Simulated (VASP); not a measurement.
# GdIr3 (Pm-3m) in VASP: density of states with PBEsol

Aim: the density of states of GdIr3 with PBEsol.

Program: VASP 6.6.1. These are calculated values, not measurements. Logs are shortened: lines on timing, memory, paths and dates and some standing lists are left out, and cuts for length are marked.

## Step 1: The cell of the first run

Symmetry: Pm-3m, No. 221, cubic system. The conventional cell has a = 4.015 Å, b = 4.015 Å, c = 4.015 Å, α = 90.00°, β = 90.00°, γ = 90.00°. Within 3.7 Å of Gd (site symmetry m-3m) lie 12 Ir at 2.84 Å. Ir (site symmetry 4/mmm) has 4 Gd at 2.84 Å and 8 Ir at 2.84 Å within 3.7 Å.

## Step 2: Density of states, PBEsol, collinear spin, ferromagnetic start

Input file POSCAR:

```
GdIr3
1.0
    4.0148808187      0.0000000000      0.0000000000
    0.0000000000      4.0148808187      0.0000000000
    0.0000000000      0.0000000000      4.0148808187
Gd Ir
1 3
Direct
    0.0000000000      0.0000000000      0.0000000000
    0.0000000000      0.5000000000      0.5000000000
    0.5000000000      0.5000000000      0.0000000000
    0.5000000000      0.0000000000      0.5000000000
```

Input file INCAR.step1:

```
ALGO = Normal ; EDIFF = 1E-7
ENCUT = 520 ; GGA = PS
ISIF = 2 ; ISMEAR = 0
ISPIN = 2 ; LASPH = T
LCHARG = T ; LMAXMIX = 6
LREAL = F ; LWAVE = F
MAGMOM = 7.54 0 0 0 ; NBANDS = 34
NELM = 150 ; PREC = Accurate
SIGMA = 0.05
```

Input file KPOINTS.step1:

```
k-points
0
Gamma
  8 8 8
```

Input file INCAR.step2:

```
ALGO = Normal ; EDIFF = 1E-7
ENCUT = 520 ; GGA = PS
ICHARG = 11 ; ISIF = 2
ISMEAR = -5 ; ISPIN = 2
LASPH = T ; LCHARG = F
LMAXMIX = 6 ; LORBIT = 11
LREAL = F ; LWAVE = F
MAGMOM = 7.54 0 0 0 ; NBANDS = 34
NEDOS = 1001 ; NELM = 150
PREC = Accurate ; SIGMA = 0.05
```

Input file KPOINTS.step2:

```
k-points
0
Gamma
  12 12 12
```

Potentials or basis: VASP PAW PBE potentials, release 64 (Gd, Ir).

On the command line:

```sh
$ cat potpaw_PBE.64/Gd/POTCAR potpaw_PBE.64/Ir/POTCAR > POTCAR
$ cp INCAR.step1 INCAR
$ cp KPOINTS.step1 KPOINTS
$ mpirun -np 1 vasp_std > vasp.out
$ cp INCAR.step2 INCAR
$ cp KPOINTS.step2 KPOINTS
$ mpirun -np 1 vasp_std > vasp.out
```

OUTCAR:

```text
EDIFF = 1E-7
   ENCUT = 520
   GGA = PS
   ICHARG = 11
   ISIF = 2
   ISMEAR = -5
   ISPIN = 2
   LASPH = T
   LORBIT = 11
   LREAL = F
   NELM = 150
   PREC = Accurate

 ion  position               nearest neighbor table
   1  0.000  0.000  0.000-   2 2.84   3 2.84   4 2.84   2 2.84   4 2.84   2 2.84   3 2.84   2 2.84
                             3 2.84   4 2.84   4 2.84   3 2.84
   2  0.000  0.500  0.500-   1 2.84   3 2.84   4 2.84   1 2.84   3 2.84   1 2.84   4 2.84   1 2.84
                             3 2.84   4 2.84   3 2.84   4 2.84
   3  0.500  0.500  0.000-   1 2.84   2 2.84   4 2.84   2 2.84   4 2.84   1 2.84   4 2.84   4 2.84
                             1 2.84   2 2.84   2 2.84   1 2.84
   4  0.500  0.000  0.500-   1 2.84   2 2.84   3 2.84   1 2.84   3 2.84   2 2.84   3 2.84   3 2.84
                             1 2.84   2 2.84   1 2.84   2 2.84

  LATTYP: Found a simple cubic cell.
 ALAT       =     4.0148808187

  Lattice vectors:

 A1 = (   4.0148808187,   0.0000000000,   0.0000000000)
 A2 = (   0.0000000000,   4.0148808187,   0.0000000000)
 A3 = (   0.0000000000,   0.0000000000,   4.0148808187)

Analysis of symmetry for initial positions (statically):
=====================================================================
 Subroutine PRICEL returns:
 Original cell was already a primitive cell.

 Routine SETGRP: Setting up the symmetry group for a
 simple cubic supercell.

 Subroutine GETGRP returns: Found 48 space group operations
 (whereof 48 operations were pure point group operations)
 out of a pool of 48 trial point group operations.

The static configuration has the point symmetry O_h .

Analysis of symmetry for dynamics (positions and initial velocities):
=====================================================================
 Subroutine PRICEL returns:
 Original cell was already a primitive cell.

 Routine SETGRP: Setting up the symmetry group for a
 simple cubic supercell.

 Subroutine GETGRP returns: Found 48 space group operations
 (whereof 48 operations were pure point group operations)
 out of a pool of 48 trial point group operations.

The dynamic configuration has the point symmetry O_h .

Analysis of structural, dynamic, and magnetic symmetry:
=====================================================================
 Subroutine PRICEL returns:
 Original cell was already a primitive cell.

 Routine SETGRP: Setting up the symmetry group for a
 simple cubic supercell.

 Subroutine GETGRP returns: Found 48 space group operations
 (whereof 48 operations were pure point group operations)
 out of a pool of 48 trial point group operations.

The overall configuration has the point symmetry O_h .

 Subroutine INISYM returns: Found 48 space group operations
 (whereof 48 operations are pure point group operations),
 and found     1 'primitive' translations

----------------------------------------------------------------------------------------

                                     Primitive cell

  volume of cell :      64.7169

  direct lattice vectors                    reciprocal lattice vectors
     4.014880819  0.000000000  0.000000000     0.249073396  0.000000000  0.000000000
     0.000000000  4.014880819  0.000000000     0.000000000  0.249073396  0.000000000
     0.000000000  0.000000000  4.014880819     0.000000000  0.000000000  0.249073396

  length of vectors
     4.014880819  4.014880819  4.014880819     0.249073396  0.249073396  0.249073396

  position of ions in fractional coordinates (direct lattice)
     0.000000000  0.000000000  0.000000000
     0.000000000  0.500000000  0.500000000
     0.500000000  0.500000000  0.000000000
     0.500000000  0.000000000  0.500000000

  ion indices of the primitive-cell ions
   primitive index   ion index
                 1           1
                 2           2
                 3           3
                 4           4

----------------------------------------------------------------------------------------

 KPOINTS: k-points

Automatic generation of k-mesh.
 Grid dimensions read from file:
 generate k-points for:   12   12   12

 Generating k-lattice:

  Cartesian coordinates                     Fractional coordinates (reciprocal lattice)
     0.020756116  0.000000000  0.000000000     0.083333333  0.000000000  0.000000000
     0.000000000  0.020756116  0.000000000     0.000000000  0.083333333  0.000000000
     0.000000000  0.000000000  0.020756116     0.000000000  0.000000000  0.083333333

  Length of vectors
     0.020756116  0.020756116  0.020756116

  Shift w.r.t. Gamma in fractional coordinates (k-lattice)
     0.000000000  0.000000000  0.000000000

 TETIRR: Found    854 inequivalent tetrahedra from    10368

 Subroutine IBZKPT returns following result:
 ===========================================

 Found     84 irreducible k-points:

 Following reciprocal coordinates:
            Coordinates               Weight
  0.000000  0.000000  0.000000      1.000000
  0.083333  0.000000  0.000000      6.000000
  0.166667  0.000000  0.000000      6.000000
  0.250000  0.000000  0.000000      6.000000
  0.333333  0.000000  0.000000      6.000000
  0.416667  0.000000  0.000000      6.000000
[... 16 lines left out ...]
  0.333333  0.333333  0.000000     12.000000
  0.416667  0.333333  0.000000     24.000000
 [... further k-points ...]
   k-points           NKPTS =     84   k-points in BZ     NKDIM =     84   number of bands    NBANDS=     34
   number of dos      NEDOS =   1001   number of ions     NIONS =      4
   total plane-waves  NPLWV =  27000
   dimension x,y,z NGX =    30 NGY =   30 NGZ =   30
   dimension x,y,z NGXF=    60 NGYF=   60 NGZF=   60
   ions per type =               1   3
   NGX,Y,Z   is equivalent  to a cutoff of  12.42, 12.42, 12.42 a.u.
   NGXF,Y,Z  is equivalent  to a cutoff of  24.84, 24.84, 24.84 a.u.
 SYSTEM =  unknown system
   PREC   = accura    normal or accurate (medium, high low for compatibility)
   ISTART =      0    job   : 0-new  1-cont  2-samecut
   ICHARG =     11    charge: 1-file 2-atom 10-const
   ISPIN  =      2    spin polarized calculation?
   LNONCOLLINEAR =      F non collinear calculations
   LSORBIT =      F    spin-orbit coupling
   LASPH  =      T    aspherical Exc in radial PAW
   ENCUT  =  520.0 eV  38.22 Ry    6.18 a.u.   7.47  7.47  7.47*2*pi/ulx,y,z
   NELM   =    150;   NELMIN=  2; NELMDL=  0     # of ELM steps
   EDIFF  = 0.1E-06   stopping-criterion for ELM
   LREAL  =      F    real-space projection
   EDIFFG = 0.1E-05   stopping-criterion for IOM
   NSW    =      0    number of steps for IOM
   IBRION =     -1    ionic relax: 0-MD 1-quasi-New 2-CG
   NFREE  =      0    steps in history (QN), initial steepest desc. (CG)
   ISIF   =      2    stress and relaxation
   ISYM   =      2    0-nonsym 1-usesym 2-fastsym
   POTIM  = 0.5000    time-step for ionic-motion
   TEBEG  =    0.0;   TEEND  =   0.0 temperature during run
   PSTRESS=    0.0 pullay stress
   NELECT =      45.0000    total number of electrons
   NUPDOWN=      -1.0000    fix difference up-down
   EMIN   =  10.00;   EMAX   =-10.00  energy-range for DOS
   EFERMI =   0.00;   METHOD = LEGACY
   ISMEAR =    -5;   SIGMA  =   0.05  broadening in eV -4-tet -1-fermi 0-gaus
   EFERMI_NEDOS =   21; number of points for ismear=-14 and -15
   IALGO  =     38    algorithm
   IMIX   =      4    mixing-type and parameters
     AMIX     =   0.40;   BMIX     =  1.00
     AMIX_MAG =   1.60;   BMIX_MAG =  1.00
  volume/ion in A,a.u.               =      16.18       109.18
  Fermi-wavevector in a.u.,A,eV,Ry     =   1.450351  2.740765 28.620086  2.103517
  Thomas-Fermi vector in A             =   2.567973
   LORBIT       =     11    0 simple, 1 ext, 2 COOP (PROOUT), +10 PAW based schemes
   GGA     = PS    functional components
   LHFCALC =     F    Hartree Fock is set to
   AEXX    =    0.0000 exact exchange contribution
   IVDW    =     0    specifies the selected vdW correction
   LEPSILON=     F    determine dielectric tensor
   LRPA    =     F    only Hartree local field effects (RPA)
 spin polarized calculation
 Fermi weights with tetrahedron method with Bloechl corrections
  energy-cutoff  :      520.00
  volume of cell :       64.72
 maximum number of plane-waves:      1777
 NGX is ok and might be reduce to    30

 number of electron      44.9999988 magnetization       6.7549808

 Free energy of the ion-electron system (eV)
  ---------------------------------------------------
  ext. energy  EPLUGINS =         0.00000000
  ---------------------------------------------------
  free energy    TOTEN  =       -42.83894201 eV

  energy without entropy =      -42.83894201  energy(sigma->0) =      -42.83894201

 E-fermi :   7.2954     XC(G=0): -13.4301

 val. band max:        7.3681743572   @ k =   0.3333   0.1667   0.0000
 cond. band min:       7.2540592095   @ k =   0.4167   0.4167   0.0833
 fundamental gap:     -0.1141151477
 Fermi energy:         7.2953556989

 spin component 1

 k-point     1 :       0.0000    0.0000    0.0000
  band No.  band energies     occupation
      1     -35.7466      1.00000
      2     -13.3315      1.00000
      3     -13.3315      1.00000
      4     -13.3315      1.00000
      5      -1.1801      1.00000
      6       1.5073      1.00000
[... 26 lines left out ...]
     33      15.4989      0.00000
     34      15.4989      0.00000

 k-point     2 :       0.0833    0.0000    0.0000
  band No.  band energies     occupation
      1     -35.7457      1.00000
      2     -13.3538      1.00000
      3     -13.3350      1.00000
      4     -13.3350      1.00000
      5      -1.0756      1.00000
      6       1.5747      1.00000
[... 26 lines left out ...]
     33      15.3434      0.00000
     34      15.3674      0.00000
[... 775 lines left out ...]
     33      12.9712      0.00000
     34      15.0255      0.00000

 k-point    24 :       0.4167    0.3333    0.0000
  band No.  band energies     occupation
      1     -35.7292      1.00000
      2     -13.5701      1.00000
      3     -13.5138      1.00000
      4     -13.4109      1.00000
      5       1.8560      1.00000
      6       2.9083      1.00000
[... 26 lines left out ...]
     33      12.7405      0.00000
     34      15.3570      0.00000

 [... further k-points ...]

 spin component 2

 k-point     1 :       0.0000    0.0000    0.0000
  band No.  band energies     occupation
      1     -32.7036      1.00000
      2     -11.2237      1.00000
      3     -11.2237      1.00000
      4     -11.2237      1.00000
      5      -1.0888      1.00000
      6       1.5790      1.00000
[... 26 lines left out ...]
     33      16.3746      0.00000
     34      16.3872      0.00000

 k-point     2 :       0.0833    0.0000    0.0000
  band No.  band energies     occupation
      1     -32.7024      1.00000
      2     -11.2551      1.00000
      3     -11.2286      1.00000
      4     -11.2286      1.00000
      5      -0.9808      1.00000
      6       1.6523      1.00000
[... 26 lines left out ...]
     33      16.1456      0.00000
     34      16.2200      0.00000
[... 775 lines left out ...]
     33      13.7768      0.00000
     34      15.5287      0.00000

 k-point    24 :       0.4167    0.3333    0.0000
  band No.  band energies     occupation
      1     -32.6796      1.00000
      2     -11.5521      1.00000
      3     -11.4743      1.00000
      4     -11.3354      1.00000
      5       1.9468      1.00000
      6       3.0249      1.00000
[... 26 lines left out ...]
     33      13.5756      0.00000
     34      15.9973      0.00000

 [... further k-points ...]

------------------------ aborting loop because EDIFF is reached ----------------------------------------

  FORCE on cell =-STRESS in cart. coord.  units (eV):
  Direction    XX          YY          ZZ          XY          YZ          ZX
  --------------------------------------------------------------------------------------
  -------------------------------------------------------------------------------------
  Total        0.4142086      0.4142086      0.4142086      0.0000000      0.0000000     -0.0000000
  in kB       10.2544353     10.2544353     10.2544353      0.0000000      0.0000000     -0.0000000
  external PRESSURE =      10.2544353 kB  Pullay stress =       0.0000000 kB

 VOLUME and BASIS-vectors are now :
 -----------------------------------------------------------------------------
  energy-cutoff  :      520.00
  volume of cell :       64.72
      direct lattice vectors                 reciprocal lattice vectors
     4.014880819  0.000000000  0.000000000     0.249073396  0.000000000  0.000000000
     0.000000000  4.014880819  0.000000000     0.000000000  0.249073396  0.000000000
     0.000000000  0.000000000  4.014880819     0.000000000  0.000000000  0.249073396

 POSITION                                       TOTAL-FORCE (eV/Angst)
 -----------------------------------------------------------------------------------
      0.00000      0.00000      0.00000         0.000000      0.000000      0.000000
      0.00000      2.00744      2.00744         0.000000      0.000000      0.000000
      2.00744      2.00744      0.00000         0.000000      0.000000      0.000000
      2.00744      0.00000      2.00744         0.000000      0.000000      0.000000
 -----------------------------------------------------------------------------------
    total drift:                                0.000000      0.000000     -0.000000

  FREE ENERGIE OF THE ION-ELECTRON SYSTEM (eV)
  ---------------------------------------------------
  free  energy   TOTEN  =       -42.8389420080 eV

  energy  without entropy=      -42.8389420080  energy(sigma->0) =      -42.83894201

 total charge

# of ion       s       p       d       f       tot
--------------------------------------------------
    1        2.064   5.626   0.739   7.042  15.470
    2        0.688   0.519   7.048   0.000   8.255
    3        0.688   0.519   7.048   0.000   8.255
    4        0.688   0.519   7.048   0.000   8.255
--------------------------------------------------
tot          4.129   7.183  21.881   7.042  40.235

 magnetization (x)

# of ion       s       p       d       f       tot
--------------------------------------------------
    1        0.002  -0.059   0.066   6.734   6.742
    2       -0.003   0.007  -0.066   0.000  -0.061
    3       -0.003   0.007  -0.066   0.000  -0.061
    4       -0.003   0.007  -0.066   0.000  -0.061
--------------------------------------------------
tot         -0.007  -0.037  -0.132   6.734   6.558
```

Wall time 4.3 min (1 thread of Intel Xeon 6975P-C (Granite Rapids), shared host); peak memory 0.4 GiB.

Results:

* Net moment: 6.75 μB per cell
* Site moments: Gd +6.74; Ir -0.06 μB
* Valence electrons inside the program's atomic spheres: Gd 15.47; Ir 8.26

Levels at points of the mesh, in eV from the Fermi level:
Spin up:
| k point | band 24 | band 25 | band 26 | band 27 | band 28 | band 29 |
| --- | --- | --- | --- | --- | --- | --- |
| (0.00, 0.00, 0.00) | 1.25 | 1.76 | 1.76 | 1.76 | 3.65 | 3.65 |
| (0.50, 0.00, 0.00) | -0.71 | -0.59 | -0.59 | 0.43 | 1.76 | 2.76 |
| (0.50, 0.50, 0.00) | -1.11 | -1.11 | -0.92 | -0.57 | -0.19 | 3.25 |
| (0.50, 0.50, 0.50) | -0.01 | 1.28 | 1.28 | 1.28 | 2.28 | 2.28 |
Spin down:
| k point | band 16 | band 17 | band 18 | band 19 | band 20 | band 21 | band 22 | band 23 |
| --- | --- | --- | --- | --- | --- | --- | --- | --- |
| (0.00, 0.00, 0.00) | 0.04 | 1.21 | 1.73 | 1.73 | 1.73 | 2.27 | 2.27 | 2.27 |
| (0.50, 0.00, 0.00) | -1.54 | -1.29 | -0.94 | -0.94 | 0.26 | 1.73 | 2.70 | 2.70 |
| (0.50, 0.50, 0.00) | -1.55 | -1.41 | -1.41 | -0.90 | -0.62 | -0.60 | 2.54 | 2.54 |
| (0.50, 0.50, 0.50) | -1.24 | -0.34 | 1.25 | 1.25 | 1.25 | 2.13 | 2.13 | 2.13 |

Caveat: the PAW data sets were made with another functional, which shifts forces and pressure a little; spin-orbit coupling is left out, which moves the levels of the heavy elements; without U or exact exchange the f levels are misplaced, which can shift volumes; tetrahedron occupations give inexact forces and stress in metals. The state reached can hang on the start; a lower one may exist.
